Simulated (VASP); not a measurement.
These are LDA (Ceperley-Alder, Perdew-Zunger), VASP's LDA PAW potentials (set 64) (plane waves; VASP) values and carry that method's errors.

A VASP calculation is set up with these files.

File POSCAR:
```
Sc
1
    1.5480328245    -2.6812714236     0.0000000000
    1.5480328245     2.6812714236    -0.0000000000
    0.0000000000     0.0000000000     4.7616493414
Sc
2
Direct
  0.3333330000   0.6666670000   0.2500000000
  0.6666670000   0.3333330000   0.7500000000
```

**KPOINTS**
```
Automatic mesh
0
G
14 14 8
```

**INCAR**
```
# general
SYSTEM   =  Sc
PREC     =  Accurate
ENCUT    =  500
LREAL    =  .FALSE.
LASPH    =  .TRUE.

# electronic loop
EDIFF    =  1E-6
NELM     =  100
ALGO     =  Normal
LMAXMIX  =  4

# smearing
ISMEAR   =  1
SIGMA    =  0.1

# ions
IBRION   =  2
NSW      =  40
ISIF     =  3
EDIFFG   =  -0.02
PSTRESS  =  100

# output
LWAVE    =  .FALSE.
LCHARG   =  .FALSE.
```

POTCAR, in this order: Sc_sv (LDA.64 set). Program: vasp_std.

### Question
What does the run give for the energy per atom (σ→0, without the PV term) and band gap (on the k-mesh)?

### Answer

| Item | Value |
|---|---|
| energy per atom (σ→0) | -6.645 eV/atom |
| band gap (on the k-mesh) | none (metal, semimetal or under 0.01 eV) |

File OSZICAR:
```
...
DAV:   5    -0.143764188975E+02   -0.67205E-02   -0.67129E-02  6065   0.327E+00    0.984E+00
DAV:   6    -0.134487919825E+02    0.92763E+00   -0.19655E+00  4524   0.206E+01    0.326E+00
DAV:   7    -0.133022471361E+02    0.14654E+00   -0.51545E-01  4748   0.964E+00    0.649E-01
DAV:   8    -0.132899939261E+02    0.12253E-01   -0.17427E-02  5265   0.207E+00    0.167E-01
DAV:   9    -0.132896891022E+02    0.30482E-03   -0.21105E-03  4950   0.628E-01    0.162E-02
DAV:  10    -0.132897052119E+02   -0.16110E-04   -0.46132E-05  5937   0.112E-01    0.349E-03
DAV:  11    -0.132897056954E+02   -0.48349E-06   -0.54075E-07  2892   0.123E-02
   1 F= -.10822543E+02 E0= -.10823018E+02  d E =-.108225E+02
```

The compound is Sc in the hcp structure. It was relaxed first under an external pressure of 10 GPa. With PSTRESS set, F and E0 on the last line of OSZICAR include the PV term and are for the cell of two atoms; the energy in the table leaves that term out.
